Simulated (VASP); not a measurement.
# CaHCl (P1) in VASP: single point with LDA

Aim: the single point of CaHCl with LDA.

All numbers are computed with VASP 6.6.1; they aren't measurements. Logs are shortened: lines on timing, memory, paths and dates and some standing lists are left out, and cuts for length are marked.

## 1. Starting point

The typed cell holds 6 atoms: a = 3.877 Å, b = 3.826 Å, c = 6.893 Å, α = 90.41°, β = 90.59°, γ = 89.96°.

The cell was built by a generator and needn't be a form met in nature.

## 2. Single point, LDA

Input file INCAR:

```
SYSTEM = CaHCl
ALGO     = Fast           ! electronic algorithm
EDIFF    = 1E-6           ! SCF threshold, eV
ENCUT    = 520            ! plane-wave cutoff, eV
ISIF     = 2              ! what is computed and relaxed
ISMEAR   = -1             ! smearing method
LASPH    = .TRUE.         ! aspherical terms in the spheres
LCHARG   = .TRUE.         ! write CHGCAR
LELF     = .TRUE.         ! ELF
LREAL    = .FALSE.        ! projectors in reciprocal space
LVHAR    = .TRUE.       
LWAVE    = .FALSE.        ! write WAVECAR
NBANDS   = 27             ! bands
NELM     = 100            ! most SCF steps
PREC     = Accurate       ! precision mode
SIGMA    = 0.1            ! smearing width, eV
```

Input file KPOINTS:

```
Automatic mesh
0
Gamma
  5 5 3
  0.5 0.5 0
```

Input file POSCAR:

```
CaHCl
1.0
    3.8767413900      0.0011478900     -0.0198172200
    0.0011478900      3.8257558000     -0.0136617900
   -0.0353063300     -0.0243394600      6.8930980300
Ca H Cl
2 2 2
Direct
    0.0071460000      0.5756250000      0.1631510000
    0.5124110000      0.0756690000      0.8552150000
    0.0139390000      0.0485450000      0.0449840000
    0.5204440000      0.5120780000      0.0421980000
    0.0296030000      0.5682830000      0.6858000000
    0.4836280000      0.9410780000      0.3446590000
```

Potentials or basis: VASP PAW LDA potentials, release 64 (Ca_sv, H, Cl).

Command:

```
$ cat potpaw_LDA.64/Ca_sv/POTCAR potpaw_LDA.64/H/POTCAR potpaw_LDA.64/Cl/POTCAR > POTCAR
$ mpirun -np 1 vasp_std > vasp.out
```

OUTCAR:

```text
SYSTEM = CaHCl
   EDIFF = 1E-6
   ENCUT = 520
   ISIF = 2
   ISMEAR = -1
   LASPH = .TRUE.
   LREAL = .FALSE.
   NELM = 100
   PREC = Accurate

 ion  position               nearest neighbor table
   1  0.007  0.576  0.163-   3 1.99   6 2.62   6 2.77
   2  0.512  0.076  0.855-   5 2.90
   3  0.014  0.049  0.045-   1 1.99
   4  0.520  0.512  0.042-
   5  0.030  0.568  0.686-   2 2.90
   6  0.484  0.941  0.345-   1 2.62   1 2.77

  LATTYP: Found a triclinic cell.
 ALAT       =     7.9431205595
 B/A-ratio  =     0.4880691640
 C/A-ratio  =     0.4816470223
 COS(alpha) =     0.0006143816
 COS(beta)  =     0.0064643172
 COS(gamma) =     0.4969509272

  Lattice vectors:

 A1 = (  -3.9120477200,  -0.0254873500,   6.9129152500)
 A2 = (  -3.8767413900,  -0.0011478900,   0.0198172200)
 A3 = (  -0.0011478900,  -3.8257558000,   0.0136617900)

Analysis of symmetry for initial positions (statically):
=====================================================================
 Subroutine PRICEL returns:
 Original cell was already a primitive cell.

 Routine SETGRP: Setting up the symmetry group for a
 triclinic supercell.

 Subroutine GETGRP returns: Found  1 space group operations
 (whereof  1 operations were pure point group operations)
 out of a pool of  2 trial point group operations.

The static configuration has the point symmetry C_1 .

Analysis of symmetry for dynamics (positions and initial velocities):
=====================================================================
 Subroutine PRICEL returns:
 Original cell was already a primitive cell.

 Routine SETGRP: Setting up the symmetry group for a
 triclinic supercell.

 Subroutine GETGRP returns: Found  1 space group operations
 (whereof  1 operations were pure point group operations)
 out of a pool of  2 trial point group operations.

The dynamic configuration has the point symmetry C_1 .

 Subroutine INISYM returns: Found  1 space group operations
 (whereof  1 operations are pure point group operations),
 and found     1 'primitive' translations

----------------------------------------------------------------------------------------

                                     Primitive cell

  volume of cell :     102.2308

  direct lattice vectors                    reciprocal lattice vectors
     3.876741390  0.001147890 -0.019817220     0.257955371 -0.000072680  0.001320986
     0.001147890  3.825755800 -0.013661790    -0.000072680  0.261389576  0.000922592
    -0.035306330 -0.024339460  6.893098030     0.000741461  0.000517853  0.145078277

  length of vectors
     3.876792211  3.825780365  6.893231419     0.257958763  0.261391215  0.145081096

  position of ions in fractional coordinates (direct lattice)
     0.007146000  0.575625000  0.163151000
     0.512411000  0.075669000  0.855215000
     0.013939000  0.048545000  0.044984000
     0.520444000  0.512078000  0.042198000
     0.029603000  0.568283000  0.685800000
     0.483628000  0.941078000  0.344659000

  ion indices of the primitive-cell ions
   primitive index   ion index
                 1           1
                 2           2
                 3           3
                 4           4
                 5           5
                 6           6

----------------------------------------------------------------------------------------

 KPOINTS: Automatic mesh

Automatic generation of k-mesh.
 Grid dimensions read from file:
 generate k-points for:    5    5    3

 Generating k-lattice:

  Cartesian coordinates                     Fractional coordinates (reciprocal lattice)
     0.051591074 -0.000014536  0.000264197     0.200000000 -0.000000000 -0.000000000
    -0.000014536  0.052277915  0.000184518    -0.000000000  0.200000000  0.000000000
     0.000247154  0.000172618  0.048359426    -0.000000000  0.000000000  0.333333333

  Length of vectors
     0.051591753  0.052278243  0.048360365

  Shift w.r.t. Gamma in fractional coordinates (k-lattice)
     0.500000000  0.500000000  0.000000000

 Subroutine IBZKPT returns following result:
 ===========================================

 Found     38 irreducible k-points:

 Following reciprocal coordinates:
            Coordinates               Weight
  0.100000  0.100000 -0.000000      2.000000
  0.300000  0.100000 -0.000000      2.000000
  0.500000  0.100000 -0.000000      2.000000
 -0.300000  0.100000  0.000000      2.000000
 -0.100000  0.100000  0.000000      2.000000
  0.100000  0.300000 -0.000000      2.000000
[... 16 lines left out ...]
 -0.100000  0.300000  0.333333      2.000000
  0.100000  0.500000  0.333333      2.000000
 [... further k-points ...]
   k-points           NKPTS =     38   k-points in BZ     NKDIM =     38   number of bands    NBANDS=     27
   number of dos      NEDOS =    301   number of ions     NIONS =      6
   total plane-waves  NPLWV =  45360
   dimension x,y,z NGX =    30 NGY =   28 NGZ =   54
   dimension x,y,z NGXF=    60 NGYF=   56 NGZF=  108
   ions per type =               2   2   2
   NGX,Y,Z   is equivalent  to a cutoff of  12.86, 12.17, 13.02 a.u.
   NGXF,Y,Z  is equivalent  to a cutoff of  25.73, 24.33, 26.05 a.u.
 SYSTEM =  CaHCl
   PREC   = accura    normal or accurate (medium, high low for compatibility)
   ISTART =      0    job   : 0-new  1-cont  2-samecut
   ICHARG =      2    charge: 1-file 2-atom 10-const
   ISPIN  =      1    spin polarized calculation?
   LNONCOLLINEAR =      F non collinear calculations
   LSORBIT =      F    spin-orbit coupling
   LASPH  =      T    aspherical Exc in radial PAW
   ENCUT  =  520.0 eV  38.22 Ry    6.18 a.u.   7.21  7.11 12.82*2*pi/ulx,y,z
   NELM   =    100;   NELMIN=  2; NELMDL= -5     # of ELM steps
   EDIFF  = 0.1E-05   stopping-criterion for ELM
[... 8 lines left out ...]
   TEBEG  =    0.0;   TEEND  =   0.0 temperature during run
   PSTRESS=    0.0 pullay stress
   NELECT =      36.0000    total number of electrons
   NUPDOWN=      -1.0000    fix difference up-down
   EMIN   =  10.00;   EMAX   =-10.00  energy-range for DOS
   EFERMI =   0.00;   METHOD = LEGACY
   ISMEAR =    -1;   SIGMA  =   0.10  broadening in eV -4-tet -1-fermi 0-gaus
   EFERMI_NEDOS =   21; number of points for ismear=-14 and -15
   IALGO  =     68    algorithm
   IMIX   =      4    mixing-type and parameters
     AMIX     =   0.40;   BMIX     =  1.00
     AMIX_MAG =   1.60;   BMIX_MAG =  1.00
  volume/ion in A,a.u.               =      17.04       114.98
  Fermi-wavevector in a.u.,A,eV,Ry     =   1.156064  2.184644 18.183960  1.336483
  Thomas-Fermi vector in A             =   2.292687
   LORBIT       =      0    0 simple, 1 ext, 2 COOP (PROOUT), +10 PAW based schemes
   GGA     = CA    functional components
   LHFCALC =     F    Hartree Fock is set to
   AEXX    =    0.0000 exact exchange contribution
   IVDW    =     0    specifies the selected vdW correction
   LEPSILON=     F    determine dielectric tensor
   LRPA    =     F    only Hartree local field effects (RPA)
 non-spin polarized calculation
 RMM-DIIS sequential band-by-band and
  energy-cutoff  :      520.00
  volume of cell :      102.23
 maximum number of plane-waves:      2770
 NGX is ok and might be reduce to    30
   NGX = 15   NGY = 15   NGZ = 25

 number of electron      36.0000001 magnetization

 Free energy of the ion-electron system (eV)
  ---------------------------------------------------
  ext. energy  EPLUGINS =         0.00000000
  ---------------------------------------------------
  free energy    TOTEN  =       -24.68571729 eV

  energy without entropy =      -24.68571729  energy(sigma->0) =      -24.68571729

 E-fermi :   3.3815     XC(G=0):  -9.5911

 val. band max:        1.3142795747   @ k =  -0.1000  -0.1000   0.3333
 cond. band min:       5.2697867877   @ k =   0.5000   0.5000   0.0000
 fundamental gap:      3.9555072130
 Fermi energy:         3.3814878439

 k-point     1 :       0.1000    0.1000   -0.0000
  band No.  band energies     occupation
      1     -37.2756      2.00000
      2     -36.4512      2.00000
      3     -18.6432      2.00000
      4     -18.5740      2.00000
      5     -18.5650      2.00000
      6     -17.8918      2.00000
[... 19 lines left out ...]
     26       7.9594      0.00000
     27       8.5318      0.00000

 k-point     2 :       0.3000    0.1000   -0.0000
  band No.  band energies     occupation
      1     -37.2714      2.00000
      2     -36.4468      2.00000
      3     -18.6538      2.00000
      4     -18.6347      2.00000
      5     -18.5555      2.00000
      6     -17.8849      2.00000
[... 19 lines left out ...]
     26       8.3069      0.00000
     27       8.5252      0.00000

 k-point     3 :       0.5000    0.1000   -0.0000
  band No.  band energies     occupation
      1     -37.2688      2.00000
      2     -36.4442      2.00000
      3     -18.7010      2.00000
      4     -18.6313      2.00000
      5     -18.5495      2.00000
      6     -17.9322      2.00000
[... 19 lines left out ...]
     26       8.3600      0.00000
     27       8.9415      0.00000

 k-point     4 :      -0.3000    0.1000    0.0000
  band No.  band energies     occupation
      1     -37.2714      2.00000
      2     -36.4468      2.00000
      3     -18.6538      2.00000
      4     -18.6346      2.00000
      5     -18.5556      2.00000
      6     -17.8842      2.00000
[... 19 lines left out ...]
     26       8.3380      0.00000
     27       8.5557      0.00000
[... 516 lines left out ...]
      4     -18.6345      2.00000
      5     -18.6048      2.00000
      6     -17.8821      2.00000
[... 19 lines left out ...]
     26       8.5809      0.00000
     27       8.8251      0.00000

 k-point    23 :      -0.1000    0.3000    0.3333
  band No.  band energies     occupation
      1     -37.2708      2.00000
      2     -36.4463      2.00000
      3     -18.6672      2.00000
      4     -18.6215      2.00000
      5     -18.5611      2.00000
      6     -17.8868      2.00000
[... 19 lines left out ...]
     26       8.1400      0.00000
     27       8.5549      0.00000

 k-point    24 :       0.1000    0.5000    0.3333
  band No.  band energies     occupation
      1     -37.2677      2.00000
      2     -36.4433      2.00000
      3     -18.7143      2.00000
      4     -18.6237      2.00000
      5     -18.5536      2.00000
      6     -17.9336      2.00000
[... 19 lines left out ...]
     26       8.1786      0.00000
     27       8.6614      0.00000

 [... further k-points ...]
[... 5 lines left out ...]
  --------------------------------------------------------------------------------------
  -------------------------------------------------------------------------------------
  Total       -0.9149809      0.3026680      0.0977845      0.4431404      0.6025740      0.7927018
  in kB      -14.3397289      4.7434628      1.5324949      6.9449690      9.4436372     12.4233511
  external PRESSURE =      -2.6879237 kB  Pullay stress =       0.0000000 kB

 VOLUME and BASIS-vectors are now :
 -----------------------------------------------------------------------------
  energy-cutoff  :      520.00
  volume of cell :      102.23
      direct lattice vectors                 reciprocal lattice vectors
     3.876741390  0.001147890 -0.019817220     0.257955371 -0.000072680  0.001320986
     0.001147890  3.825755800 -0.013661790    -0.000072680  0.261389576  0.000922592
    -0.035306330 -0.024339460  6.893098030     0.000741461  0.000517853  0.145078277

 POSITION                                       TOTAL-FORCE (eV/Angst)
 -----------------------------------------------------------------------------------
      0.02260      2.19824      1.11661         0.140366     -0.906593      1.517862
      1.95638      0.26926      5.88389        -0.012454     -0.501948     -0.785071
      0.05251      0.18464      0.30914        -0.079674      0.593818     -0.968832
      2.01672      1.95866      0.27357        -0.274581      0.316088     -0.721618
      0.09120      2.15745      4.71894        -0.157920     -0.193756      0.656123
      1.86381      3.59250      2.35333         0.384264      0.692391      0.301537
 -----------------------------------------------------------------------------------
    total drift:                                0.000447      0.001028      0.001952

  FREE ENERGIE OF THE ION-ELECTRON SYSTEM (eV)
  ---------------------------------------------------
  free  energy   TOTEN  =       -24.6857172948 eV

  energy  without entropy=      -24.6857172936  energy(sigma->0) =      -24.68571729
```

Run time: 96 s. Hardware: 1 thread of Intel Xeon 6975P-C (Granite Rapids), shared host; peak memory 0.23 GiB.

What came out:

```yaml
Free_energy: -24.6857 eV
Pressure: -0.3 GPa
Largest_force: 1.774 eV/Å
Band_gap_on_the_k_mesh: 3.96 eV, indirect (least direct gap 4.46 eV)
```

Forces on the atoms (eV/Å):
```
Ca   0.140 -0.907  1.518
Ca  -0.012 -0.502 -0.785
H   -0.080  0.594 -0.969
H   -0.275  0.316 -0.722
Cl  -0.158 -0.194  0.656
Cl   0.384  0.692  0.302
```

Stress tensor (GPa, compression positive):
```
-1.43  0.69  1.24
 0.69  0.47  0.94
 1.24  0.94  0.15
```

Levels at points of the mesh, in eV from the valence-band top:
```tsv
k point	band 15	band 16	band 17	band 18	band 19	band 20	band 21	band 22
(0.50, 0.50, 0.00)	-2.01	-1.73	-1.01	-0.96	3.96	4.28	6.54	6.68
```

Caveat: forces of over 1 eV/Å show positions far from the minimum, so gaps and moduli don't describe the material at rest. A k mesh can miss the band edges.
